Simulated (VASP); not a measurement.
Consider the following.

```
CELL_PARAMETERS angstrom
     -1.39150     1.39150     1.39150
      1.39150    -1.39150     1.39150
      1.39150     1.39150    -1.39150
ATOMIC_POSITIONS crystal
  Fe 0.00000 0.00000 0.00000
```
Starting moments (μB, in the order of the record's atoms Fe): 2.1.

Calculation: PBEsol GGA, VASP's PBE PAW potentials (set 64) (plane waves; VASP). Numerical set-up: 480 eV cut-off, 22×22×22 Γ-centred mesh, first-order Methfessel-Paxton smearing of 0.10 eV, potentials Fe.

Each row applies one change to this cell, which was relaxed at other settings and keeps the small stress of the first row; at a fixed cut-off the stress holds a Pulay part, so it need not integrate to ΔE exactly. Stress is in GPa, positive when the cell is compressed.

```json
[
 {"change": "none", "ΔE (meV/atom)": "0.0", "σxx": "1.53", "σyy": "1.53", "σzz": "1.53", "largest shear component, with its sign (GPa)": "0.00", "largest force (eV/Å)": "0.000", "moment (μB)": "2.14"},
 {"change": "uniaxial strain of +0.5 % along z", "ΔE (meV/atom)": "-0.3", "σxx": "0.52", "σyy": "0.52", "σzz": "-0.19", "largest shear component, with its sign (GPa)": "0.00", "largest force (eV/Å)": "0.000", "moment (μB)": "2.14"},
 {"change": "uniaxial strain of -0.5 % along z", "ΔE (meV/atom)": "0.8", "σxx": "2.55", "σyy": "2.55", "σzz": "3.23", "largest shear component, with its sign (GPa)": "0.00", "largest force (eV/Å)": "0.000", "moment (μB)": "2.13"},
 {"change": "uniaxial strain of +1.0 % along z", "ΔE (meV/atom)": "0.1", "σxx": "-0.46", "σyy": "-0.46", "σzz": "-1.90", "largest shear component, with its sign (GPa)": "0.00", "largest force (eV/Å)": "0.000", "moment (μB)": "2.14"},
 {"change": "uniaxial strain of -1.0 % along z", "ΔE (meV/atom)": "2.3", "σxx": "3.58", "σyy": "3.58", "σzz": "4.94", "largest shear component, with its sign (GPa)": "0.00", "largest force (eV/Å)": "0.000", "moment (μB)": "2.13"},
 {"change": "uniaxial strain of +1.5 % along z", "ΔE (meV/atom)": "1.0", "σxx": "-1.41", "σyy": "-1.41", "σzz": "-3.56", "largest shear component, with its sign (GPa)": "0.00", "largest force (eV/Å)": "0.000", "moment (μB)": "2.14"},
 {"change": "uniaxial strain of -1.5 % along z", "ΔE (meV/atom)": "4.3", "σxx": "4.58", "σyy": "4.58", "σzz": "6.66", "largest shear component, with its sign (GPa)": "0.00", "largest force (eV/Å)": "0.000", "moment (μB)": "2.12"},
 {"change": "uniaxial strain of +2.0 % along z", "ΔE (meV/atom)": "___", "σxx": "___", "σyy": "___", "σzz": "___", "largest shear component, with its sign (GPa)": "___", "largest force (eV/Å)": "___", "moment (μB)": "___"},
 {"change": "uniaxial strain of -2.0 % along z", "ΔE (meV/atom)": "6.8", "σxx": "5.55", "σyy": "5.55", "σzz": "8.43", "largest shear component, with its sign (GPa)": "0.00", "largest force (eV/Å)": "0.000", "moment (μB)": "2.11"},
 {"change": "uniaxial strain of +2.5 % along z", "ΔE (meV/atom)": "4.5", "σxx": "-3.15", "σyy": "-3.15", "σzz": "-6.58", "largest shear component, with its sign (GPa)": "0.00", "largest force (eV/Å)": "0.000", "moment (μB)": "2.15"},
 {"change": "uniaxial strain of -2.5 % along z", "ΔE (meV/atom)": "___", "σxx": "___", "σyy": "___", "σzz": "___", "largest shear component, with its sign (GPa)": "___", "largest force (eV/Å)": "___", "moment (μB)": "___"},
 {"change": "uniaxial strain of +3.0 % along z", "ΔE (meV/atom)": "6.9", "σxx": "-3.97", "σyy": "-3.97", "σzz": "-7.93", "largest shear component, with its sign (GPa)": "0.00", "largest force (eV/Å)": "0.000", "moment (μB)": "2.15"},
 {"change": "uniaxial strain of -3.0 % along z", "ΔE (meV/atom)": "13.8", "σxx": "7.40", "σyy": "7.40", "σzz": "12.22", "largest shear component, with its sign (GPa)": "0.00", "largest force (eV/Å)": "0.000", "moment (μB)": "2.08"}
]
```

Problem. Complete the blanks.

Solution. 
- uniaxial strain of +2.0 % along z, ΔE (meV/atom): 2.5
- uniaxial strain of +2.0 % along z, σxx: -2.30
- uniaxial strain of +2.0 % along z, σyy: -2.30
- uniaxial strain of +2.0 % along z, σzz: -5.12
- uniaxial strain of +2.0 % along z, largest shear component, with its sign (GPa): 0.00
- uniaxial strain of +2.0 % along z, largest force (eV/Å): 0.000
- uniaxial strain of +2.0 % along z, moment (μB): 2.14
- uniaxial strain of -2.5 % along z, ΔE (meV/atom): 10.0
- uniaxial strain of -2.5 % along z, σxx: 6.48
- uniaxial strain of -2.5 % along z, σyy: 6.48
- uniaxial strain of -2.5 % along z, σzz: 10.29
- uniaxial strain of -2.5 % along z, largest shear component, with its sign (GPa): 0.00
- uniaxial strain of -2.5 % along z, largest force (eV/Å): 0.000
- uniaxial strain of -2.5 % along z, moment (μB): 2.10

Failed runs are left out, and for metals the shear rows, which the mesh's noise covers.

The compound is Fe in the bcc structure. The spin order is the one that the start imposed; others were not tried in this run.
